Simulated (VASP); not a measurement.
# A slab model of 1T-ZrS2 bilayer, AB, part 3 of 3

Aim: model 1T-ZrS2 bilayer, AB by a slab and find how far its highest filled level lies below the vacuum.

VASP 6.6.1; PBEsol with D3(BJ); plane waves and PAW (S, Zr_sv).

So far. Step 2 (Surface relaxation): The run ended after 29 ionic steps, 0.587 eV below its first step, once forces and stress met EDIFFG = -0.02. Step 3 (Potential and states of the slab): The vacuum level lies 6.27 eV above the highest filled level at the upper face; both faces agree, as the slab has next to no dipole.

### 4. The slab in a field, field -0.1

A field across the slab, with the atoms held, gives the electronic response: the dipole changes linearly with the field, and the energy has a linear term from the slab's own dipole and a quadratic one from its polarisability.

INCAR

```
SYSTEM = ZrS2
PREC = Normal
ENCUT = 340
EDIFF = 1E-06
NELM = 120
ISMEAR = -1
SIGMA = 0.05
LREAL = .FALSE.
ALGO = Fast
GGA = PS
IVDW = 12
NBANDS = 30
LASPH = .TRUE.
LORBIT = 11
LWAVE = .FALSE.
LCHARG = .FALSE.
KPAR = 2
IDIPOL = 3
LDIPOL = .TRUE.
DIPOL = 0.5 0.5 0.5
EFIELD = -0.1
LVHAR = .TRUE.
```

POSCAR

```
ZrS2
1.0
    3.5975066516      0.0000000000      0.0000000000
   -1.7987533258      3.1155321505      0.0000000000
    0.0000000000      0.0000000000     27.3016082603
S Zr
4 2
Direct
    0.6666666667      0.3333333333      0.3418231662
    0.3333333333      0.6666666667      0.4488468890
    0.0000000000      0.0000000000      0.5511531110
    0.6666666667      0.3333333333      0.6581768338
    0.0000000000      0.0000000000      0.3954017141
    0.3333333333      0.6666666667      0.6045982859
```

KPOINTS

```
Automatic mesh
0
Gamma
12 12 1
0 0 0
```

PAW data sets: S and Zr_sv (PBE family, release 64).

The run is started by

```
$ mpirun -np 2 vasp_std
```

What it wrote:

```text
[banner, memory and clock lines left out]
running    2 mpi-ranks, on    1 nodes
 distrk:  each k-point on    1 cores,    2 groups
 distr:  one band on    1 cores,    1 groups

 POSCAR found type information on POSCAR S Zr
 POSCAR found :  2 types and       6 ions
 [... a notice as in an earlier step ...]

 LDA part: xc-table for (Slater+PW92), standard interpolation
 POSCAR, INCAR and KPOINTS ok, starting setup
 FFT: planning ... GRIDC
 FFT: planning ... GRID_SOFT
 FFT: planning ... GRID
 WAVECAR not read
 entering main loop
       N       E                     dE             d eps       ncg     rms          rms(c)
DAV:   1     0.338311592043E+03    0.33831E+03   -0.18461E+04  1396   0.962E+02
DAV:   2    -0.985981342162E+01   -0.34817E+03   -0.33868E+03  1544   0.277E+02
DAV:   3    -0.462439883820E+02   -0.36384E+02   -0.35956E+02  1720   0.808E+01
DAV:   4    -0.487701159958E+02   -0.25261E+01   -0.25201E+01  1884   0.195E+01
DAV:   5    -0.488413072637E+02   -0.71191E-01   -0.71184E-01  1630   0.271E+00    0.249E+01
RMM:   6    -0.449799284612E+02    0.38614E+01   -0.10117E+01  1342   0.132E+01    0.118E+01
RMM:   7    -0.451150256628E+02   -0.13510E+00   -0.67260E+00  1573   0.906E+00    0.412E+00
RMM:   8    -0.450928719690E+02    0.22154E-01   -0.17804E+00  1339   0.665E+00    0.215E+00
RMM:   9    -0.450028219094E+02    0.90050E-01   -0.57847E-01  1673   0.362E+00    0.869E-01
RMM:  10    -0.450060484077E+02   -0.32265E-02   -0.13683E-01  1915   0.149E+00    0.566E-01
RMM:  11    -0.450099088538E+02   -0.38604E-02   -0.58229E-02  2008   0.746E-01    0.553E-01
RMM:  12    -0.450126555605E+02   -0.27467E-02   -0.22867E-02  2024   0.480E-01    0.771E-01
RMM:  13    -0.450155596377E+02   -0.29041E-02   -0.92665E-02  2137   0.148E+00    0.877E-01
RMM:  14    -0.450092779946E+02    0.62816E-02   -0.17451E-02  1676   0.723E-01    0.191E-01
RMM:  15    -0.450095588170E+02   -0.28082E-03   -0.58189E-03  1895   0.321E-01    0.777E-02
RMM:  16    -0.450097743581E+02   -0.21554E-03   -0.13095E-03  2002   0.140E-01    0.536E-02
RMM:  17    -0.450098685780E+02   -0.94220E-04   -0.49702E-04  2059   0.740E-02    0.541E-02
RMM:  18    -0.450099873187E+02   -0.11874E-03   -0.21127E-04  1929   0.485E-02    0.278E-02
RMM:  19    -0.450101394349E+02   -0.15212E-03   -0.13058E-04  1905   0.402E-02    0.965E-03
RMM:  20    -0.450102030218E+02   -0.63587E-04   -0.91661E-05  2014   0.371E-02    0.255E-02
RMM:  21    -0.450102327721E+02   -0.29750E-04   -0.29163E-05  1779   0.238E-02    0.133E-02
RMM:  22    -0.450102518728E+02   -0.19101E-04   -0.14397E-05  1672   0.153E-02    0.840E-03
WARNING in EDDRMM: call to ZHEGV failed, returncode =   6  3      9
RMM:  23    -0.450102648053E+02   -0.12933E-04   -0.12854E-05  1718   0.160E-02    0.681E-03
WARNING in EDDRMM: call to ZHEGV failed, returncode =   6  3     14
RMM:  24    -0.450102696143E+02   -0.48090E-05   -0.38229E-06  1292   0.937E-03    0.429E-03
RMM:  25    -0.450102723538E+02   -0.27395E-05   -0.96539E-07  1028   0.624E-03    0.352E-03
WARNING in EDDRMM: call to ZHEGV failed, returncode =   6  3     22
RMM:  26    -0.450102735379E+02   -0.11841E-05   -0.29679E-06  1218   0.696E-03    0.103E-03
RMM:  27    -0.450102747650E+02   -0.12271E-05   -0.36069E-07   850   0.497E-03    0.715E-04
RMM:  28    -0.450102750518E+02   -0.28682E-06   -0.81431E-07   852   0.494E-03
   1 F= -.46610420E+02 E0= -.46610397E+02  d E =-.450089E-04
```

It took 61 s on 2 MPI ranks of AMD EPYC 7R43, shared host; peak memory 0.4 GiB.

OUTCAR, selected parts (step 4):

```text
 Found     19 irreducible k-points:

   NELECT =      48.0000    total number of electrons

 dipolmoment           0.000000      0.000000     -0.059827 electrons x Angstroem

 E-fermi :  -1.1311

 k-point     1 :       0.0000    0.0000    0.0000
  band No.  band energies     occupation
    ...
     20      -1.8756      2.00000
     21      -1.5937      1.99981
     22      -1.5937      1.99981
     23      -1.4495      1.99658
     24      -1.4495      1.99658
     25       0.0696      0.00000
     26       0.0696      0.00000
     27       0.1558      0.00000
     28       0.1558      0.00000
     29       0.9457      0.00000
    ...

 k-point     2 :       0.0833    0.0000    0.0000
  band No.  band energies     occupation
    ...
     20      -2.1464      2.00000
     21      -1.9595      2.00000
     22      -1.8220      2.00000
     23      -1.7495      1.99999
     24      -1.6708      1.99996
     25       0.1286      0.00000
     26       0.2337      0.00000
     27       0.3353      0.00000
     28       0.4348      0.00000
     29       1.0434      0.00000
    ...

 Edisp (eV)   -1.60014

  Total      -0.20168    -0.20168    -0.29897     0.00000     0.00000    -0.00000
  in kB      -1.05596    -1.05596    -1.56536     0.00000     0.00000    -0.00000
  external pressure =       -1.23 kB  Pullay stress =        0.00 kB

 POSITION                                       TOTAL-FORCE (eV/Angst)
 -----------------------------------------------------------------------------------
      1.79875      1.03851      9.33232         0.000000      0.000000     -0.017272
     -0.00000      2.07702     12.25424        -0.000000      0.000000     -0.023379
      0.00000      0.00000     15.04737         0.000000      0.000000     -0.012227
      1.79875      1.03851     17.96929        -0.000000     -0.000000     -0.021044
      0.00000      0.00000     10.79510        -0.000000     -0.000000      0.037125
     -0.00000      2.07702     16.50651        -0.000000      0.000000      0.036798
 -----------------------------------------------------------------------------------
    total drift:                                0.000003     -0.000002     -0.001477

  FREE ENERGIE OF THE ION-ELECTRON SYSTEM (eV)
  ---------------------------------------------------
  free  energy   TOTEN  =       -46.6104196947 eV

  energy  without entropy=      -46.6103746858  energy(sigma->0) =      -46.61039719

 vacuum level on the upper side and lower side of the slab         5.644         3.967

 total charge
# of ion       s       p       d       tot
------------------------------------------
    1        1.340   2.401   0.000   3.741
    2        1.343   2.396   0.000   3.739
    3        1.342   2.398   0.000   3.741
    4        1.341   2.398   0.000   3.739
    5        2.178   6.028   1.495   9.700
    6        2.178   6.028   1.494   9.700
--------------------------------------------------
tot          9.722  21.649   2.989  34.360

[... 9 parts as in an earlier step ...]

[... 5 further parts left out ...]
```

This step gave:

* electronic cycles: 28
* Fermi energy: -1.131 eV
* dipole moment: 0, 0, -0.05983 e·Å
* gap on the k-mesh: 0.6738 eV
* least direct gap on the k-mesh: 1.519 eV

The planar average of the electrostatic potential oscillates, so the rows of the table below give means over windows of 1 Å about each position, cut where the curve ends. Its maxima inside the range that stand out by 2 % of the span (Å: eV): 7.2: 5.73, 10.0: -7.03, 11.6: -7.15, 13.7: 5.00, 15.7: -7.08, 17.3: -6.93, 26.9: 6.78. Its minima: 0.4: 5.10, 9.4: -10.5, 10.8: -14.5, 12.1: -10.5, 15.2: -10.4, 16.5: -14.4, 17.9: -10.4.

Zero at the Fermi level. Table of planar average of the electrostatic potential by height; means over each step:

| height (Å) | planar average of the electrostatic potential (eV) |
| --- | --- |
| 0 | 5.36 |
| 1 | 5.15 |
| 2 | 5.25 |
| 3 | 5.35 |
| 4 | 5.45 |
| 5 | 5.55 |
| 6 | 5.65 |
| 7 | 5.72 |
| 8 | 4.95 |
| 9 | -5.25 |
| 10 | -9.00 |
| 11 | -12.4 |
| 12 | -8.88 |
| 13 | 0.453 |
| 14 | 3.47 |
| 15 | -8.08 |
| 16 | -10.3 |
| 17 | -10.4 |
| 18 | -8.09 |
| 19 | 3.64 |
| 20 | 6.00 |
| 21 | 6.18 |
| 22 | 6.29 |
| 23 | 6.39 |
| 24 | 6.49 |
| 25 | 6.59 |
| 26 | 6.69 |
| 27 | 6.68 |

VASP counts the dipole in electrons times Å, so a positive number points the physical dipole along −c. A positive EFIELD is likewise a physical field along −c.

Energy at zero smearing: -46.61040 eV.

### 5. The slab in a field, field 0.1

Changes to INCAR since step 4:

```diff
@@ -20,3 +20,3 @@
 DIPOL = 0.5 0.5 0.5
-EFIELD = -0.1
+EFIELD = 0.1
 LVHAR = .TRUE.
```

POSCAR is that of step 4.

KPOINTS is that of step 4.

The run is started by

```
$ mpirun -np 2 vasp_std
```

What it wrote:

```text
[... set-up lines as in an earlier step ...]
 entering main loop
       N       E                     dE             d eps       ncg     rms          rms(c)
DAV:   1     0.326717802401E+03    0.32672E+03   -0.18597E+04  1420   0.962E+02
DAV:   2    -0.111503429733E+02   -0.33787E+03   -0.33005E+03  1556   0.275E+02
DAV:   3    -0.463679463112E+02   -0.35218E+02   -0.34849E+02  1722   0.783E+01
DAV:   4    -0.487708184702E+02   -0.24029E+01   -0.23966E+01  1872   0.187E+01
DAV:   5    -0.488410314764E+02   -0.70213E-01   -0.70204E-01  1618   0.273E+00    0.249E+01
RMM:   6    -0.449795556362E+02    0.38615E+01   -0.10146E+01  1345   0.132E+01    0.118E+01
RMM:   7    -0.451197232008E+02   -0.14017E+00   -0.67677E+00  1587   0.905E+00    0.414E+00
RMM:   8    -0.450987245606E+02    0.20999E-01   -0.18181E+00  1326   0.670E+00    0.220E+00
RMM:   9    -0.450006240075E+02    0.98101E-01   -0.56496E-01  1655   0.367E+00    0.837E-01
RMM:  10    -0.450065697191E+02   -0.59457E-02   -0.14927E-01  1924   0.149E+00    0.589E-01
RMM:  11    -0.450108012956E+02   -0.42316E-02   -0.59494E-02  2021   0.751E-01    0.626E-01
RMM:  12    -0.450121963904E+02   -0.13951E-02   -0.22357E-02  2111   0.464E-01    0.769E-01
RMM:  13    -0.450491613228E+02   -0.36965E-01   -0.11070E-01  2143   0.152E+00    0.241E+00
RMM:  14    -0.450114760235E+02    0.37685E-01   -0.27133E-01  2160   0.270E+00    0.666E-01
RMM:  15    -0.450115754947E+02   -0.99471E-04   -0.10030E-02  1832   0.444E-01    0.551E-01
RMM:  16    -0.450117883337E+02   -0.21284E-03   -0.18134E-03  1956   0.149E-01    0.555E-01
RMM:  17    -0.450108003506E+02    0.98798E-03   -0.62608E-04  1533   0.144E-01    0.416E-01
RMM:  18    -0.450100507283E+02    0.74962E-03   -0.12997E-02  2166   0.520E-01    0.157E-01
RMM:  19    -0.450099208734E+02    0.12985E-03   -0.13045E-03  1703   0.216E-01    0.495E-02
RMM:  20    -0.450100182180E+02   -0.97345E-04   -0.21473E-04  1768   0.760E-02    0.220E-02
RMM:  21    -0.450101396289E+02   -0.12141E-03   -0.11360E-04  1787   0.381E-02    0.284E-02
RMM:  22    -0.450102279469E+02   -0.88318E-04   -0.19811E-04  1936   0.649E-02    0.845E-02
RMM:  23    -0.450102326567E+02   -0.47098E-05   -0.68327E-05  1691   0.494E-02    0.345E-02
RMM:  24    -0.450102501750E+02   -0.17518E-04   -0.68820E-05  1840   0.404E-02    0.650E-03
WARNING in EDDRMM: call to ZHEGV failed, returncode =   6  3     13
RMM:  25    -0.450102610228E+02   -0.10848E-04   -0.10436E-05  1572   0.184E-02    0.772E-03
RMM:  26    -0.450102686613E+02   -0.76384E-05   -0.57565E-06  1283   0.137E-02    0.454E-03
RMM:  27    -0.450102708014E+02   -0.21401E-05   -0.13045E-06   979   0.709E-03    0.344E-03
WARNING in EDDRMM: call to ZHEGV failed, returncode =   6  3      9
RMM:  28    -0.450102732279E+02   -0.24266E-05   -0.24468E-06  1025   0.687E-03    0.359E-03
RMM:  29    -0.450102743774E+02   -0.11495E-05   -0.58455E-07   761   0.454E-03    0.319E-03
RMM:  30    -0.450102754310E+02   -0.10536E-05   -0.14232E-06   904   0.466E-03    0.141E-03
WARNING in EDDRMM: call to ZHEGV failed, returncode =   6  3     26
RMM:  31    -0.450102760340E+02   -0.60300E-06   -0.41043E-07   782   0.368E-03
   1 F= -.46610421E+02 E0= -.46610398E+02  d E =-.449658E-04
```

Elapsed: 67 s, on 2 MPI ranks; peak memory 0.41 GiB; 2.2 min of CPU time.

OUTCAR, selected parts (step 5):

```text
   NELECT =      48.0000    total number of electrons

 dipolmoment           0.000000      0.000000      0.059837 electrons x Angstroem

 E-fermi :  -1.1309

 k-point     1 :       0.0000    0.0000    0.0000
  band No.  band energies     occupation
    ...
     20      -1.8755      2.00000
     21      -1.5936      1.99981
     22      -1.5936      1.99981
     23      -1.4494      1.99658
     24      -1.4494      1.99658
     25       0.0698      0.00000
     26       0.0698      0.00000
     27       0.1560      0.00000
     28       0.1560      0.00000
     29       0.9459      0.00000
    ...

 Edisp (eV)   -1.60014

  Total      -0.20013    -0.20013    -0.29828    -0.00000     0.00000    -0.00000
  in kB      -1.04784    -1.04784    -1.56176    -0.00000     0.00000    -0.00000
  external pressure =       -1.22 kB  Pullay stress =        0.00 kB

 POSITION                                       TOTAL-FORCE (eV/Angst)
 -----------------------------------------------------------------------------------
      1.79875      1.03851      9.33232        -0.000000     -0.000000      0.021483
     -0.00000      2.07702     12.25424        -0.000000     -0.000000      0.012074
      0.00000      0.00000     15.04737         0.000000     -0.000000      0.023522
      1.79875      1.03851     17.96929         0.000000      0.000000      0.017566
      0.00000      0.00000     10.79510        -0.000000     -0.000000     -0.037103
     -0.00000      2.07702     16.50651        -0.000000     -0.000000     -0.037543
 -----------------------------------------------------------------------------------
    total drift:                                0.000003     -0.000002     -0.000521

  FREE ENERGIE OF THE ION-ELECTRON SYSTEM (eV)
  ---------------------------------------------------
  free  energy   TOTEN  =       -46.6104206769 eV

  energy  without entropy=      -46.6103757111  energy(sigma->0) =      -46.61039819

 vacuum level on the upper side and lower side of the slab         3.967         5.644

[... 9 parts as in an earlier step ...]

[... 8 further parts left out ...]
```

This step gave:

* electronic cycles: 31
* dipole moment: 0, 0, 0.05984 e·Å
* gap on the k-mesh: 0.6739 eV

The planar average of the electrostatic potential oscillates, so the rows of the table below give means over windows of 1 Å about each position, cut where the curve ends. Its maxima inside the range that stand out by 2 % of the span (Å: eV): 0.4: 6.78, 10.0: -6.93, 11.6: -7.08, 13.7: 5.00, 15.7: -7.15, 17.3: -7.03, 20.3: 5.73. Its minima: 9.4: -10.4, 10.8: -14.4, 12.1: -10.4, 15.2: -10.5, 16.5: -14.5, 17.9: -10.5, 26.9: 5.10.

Zero at the Fermi level. Planar average of the electrostatic potential against height; means over each step:

| height (Å) | planar average of the electrostatic potential (eV) |
| --- | --- |
| 0 | 6.51 |
| 1 | 6.72 |
| 2 | 6.62 |
| 3 | 6.52 |
| 4 | 6.42 |
| 5 | 6.32 |
| 6 | 6.22 |
| 7 | 6.08 |
| 8 | 5.15 |
| 9 | -5.14 |
| 10 | -8.90 |
| 11 | -12.3 |
| 12 | -8.81 |
| 13 | 0.498 |
| 14 | 3.45 |
| 15 | -8.15 |
| 16 | -10.4 |
| 17 | -10.5 |
| 18 | -8.19 |
| 19 | 3.49 |
| 20 | 5.69 |
| 21 | 5.68 |
| 22 | 5.58 |
| 23 | 5.48 |
| 24 | 5.38 |
| 25 | 5.28 |
| 26 | 5.18 |
| 27 | 5.19 |

Energy at zero smearing: -46.61040 eV.

### 6. Putting the energies together

This step: slab, PBEsol + D3(BJ); plane waves and PAW (VASP 6.6.1).

No new run; the numbers come from the runs before.

This step gave:

```
polarisability per area of the slab or monolayer : 0.7687 Å
ionisation potential at the upper face           : 6.267 eV
```

VASP counts both for electrons: a positive EFIELD is a field along -c, and a positive dipole, in electrons times A, points along -c. Field, by row:

| EFIELD (eV/Å) | dipole along z (e Å) | energy change (eV) |
| --- | --- | --- |
| -0.1 | -0.05983 | -0.002988 |
| 0 | 0 | 0 |
| 0.1 | 0.05984 | -0.002989 |

The polarisability is the slope of the dipole against the field, as a volume for each unit of area.

### 7. Summary of results

* ionisation potential of the slab: 6.27 eV
* polarisability per area of the slab or monolayer: 0.769 Å

The ionisation potential is 6.27 eV at both faces. The atom that ends on top (S) moved inwards by 0.33 Å, counted from the mean of all atoms. Semilocal band edges put the ionisation potential too low and the gap too small. The slab has a gap, so the level below the vacuum is counted from the highest filled level.

[Lines on the potential files, build, host, timing and source positions are cut from VASP's logs without a mark.]

[Logs are printed without paths, hosts, clocks, repeated set-up lines and the standing remarks that a program may print on its own settings, such as how far it seeks lower states.]

[Hosts, paths, dates, database ids (printed as entryN), source tags and the programs' standing remarks are cut or masked in the printed files.]

[In band tables of VASP the shares of atoms and orbitals are scaled to a sum of 1 inside the atoms' spheres.]

[Runs that stopped without an error message from VASP are left out.]
